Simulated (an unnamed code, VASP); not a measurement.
Two plane-wave programs on Nb2SnCl6

INCAR

```
SYSTEM = Nb2SnCl6
ALGO = Fast
EDIFF = 1E-6
EDIFFG = -0.03
ENCUT = 600
IBRION = 2
ISIF = 3
ISMEAR = -1
LASPH = .True.
LCHARG = .False.
LREAL = .False.
LWAVE = .False.
NELM = 60
NSW = 60
PREC = Accurate
SIGMA = 0.0918
```

File KPOINTS:

```
k-points
0
Gamma
  6 6 6
  0 0 0
```

File POSCAR:

```
Nb2SnCl6
1.0
    0.0000000000      4.8021700000      4.8021700000
    4.8021700000      0.0000000000      4.8021700000
    4.8021700000      4.8021700000      0.0000000000
Sn Nb Cl
1 2 6
Direct
    0.0000000000      0.0000000000      0.0000000000
    0.2500000000      0.2500000000      0.2500000000
    0.7500000000      0.7500000000      0.7500000000
    0.7600000000      0.2400000000      0.2400000000
    0.2400000000      0.7600000000      0.2400000000
    0.2400000000      0.7600000000      0.7600000000
    0.7600000000      0.2400000000      0.7600000000
    0.2400000000      0.2400000000      0.7600000000
    0.7600000000      0.7600000000      0.2400000000
```

Input for the unnamed code:

```yaml
crystal:
  lattice:
    - [0.0, 4.80217, 4.80217]
    - [4.80217, 0.0, 4.80217]
    - [4.80217, 4.80217, 0.0]
  atoms:
    - { symbol: Sn, position: [0.0, 0.0, 0.0] }
    - { symbol: Nb, position: [0.25, 0.25, 0.25] }
    - { symbol: Nb, position: [0.75, 0.75, 0.75] }
    - { symbol: Cl, position: [0.76, 0.24, 0.24] }
    - { symbol: Cl, position: [0.24, 0.76, 0.24] }
    - { symbol: Cl, position: [0.24, 0.76, 0.76] }
    - { symbol: Cl, position: [0.76, 0.24, 0.76] }
    - { symbol: Cl, position: [0.24, 0.24, 0.76] }
    - { symbol: Cl, position: [0.76, 0.76, 0.24] }
  symmetry: { tolerance: 0.0003 }
kpoints:
  mp_grid: { grid: [6, 6, 6], shift: [0, 0, 0] }
magnetization:
  spin_polarized: false
scf:
  occupations: { method: fermi_dirac, width: 0.0918 }
  lower_state_search: "off"
hamiltonian:
  pseudopotentials: { kind: paw }
  xc: lda
basis:
  ecutwfc: 420
  fft_grid_basis: typed
relax:
  max_steps: 40
  cell: { p_target: 0.0 }
  f_tol: 0.03
output:
  forces: true
  stress: true
  eigenvalues: true
  bader: true
  populations: true
  elf: true
  write_potential: true
  volumetric_format: npy
  dos:
    e_range: [-12, 8]
    de: 0.05
    projected: { site_lists: { Cl: [Cl], Nb: [Nb], Sn: [Sn] } }
checkpoint:
  read: saved_state
```

The cell was built by a generator and needn't be a form met in nature.

Alike in both runs: task relaxation of cell and atoms; functional LDA; k mesh 6 × 6 × 6; occupations fermi-dirac, width 0.0918 eV; no spin polarisation.

|  | VASP | unnamed code |
| --- | --- | --- |
| version | VASP 6.6.1 | unnamed code |
| potentials or method | VASP PAW LDA potentials, release 64 (Sn_d, Nb_sv, Cl) | PAW plane waves |
| plane-wave cutoff (eV) | 600 | 420 |
| valence electrons in the cell | 82 | 82 |

VASP gave:

* relaxed volume (Å³/atom): 20.54
* relaxed cell length with the largest relative difference (Å): 6.394
* energy change over the relaxation (meV/atom): -250

Q: Which values does the unnamed code return?

A: Relaxed volume (Å³/atom): 20.43; relaxed cell length with the largest relative difference (Å): 6.383; energy change over the relaxation (meV/atom): -244.

Caveats: the volume moved by over 15 %.

Run times:

- unnamed code: 62 s of wall time on 2 threads of an Arm Neoverse V2, started by `dft run input.yaml --threads 2 --pin off --max-ram 3584MiB --backend cpu --events-out ev --progress --plain --runs-dir out`.

Each run was timed once on a shared host, so it is rough. The unnamed code's time covers its whole relaxation, of 8 steps. The unnamed code was a development build. These times show the scale of the cost.
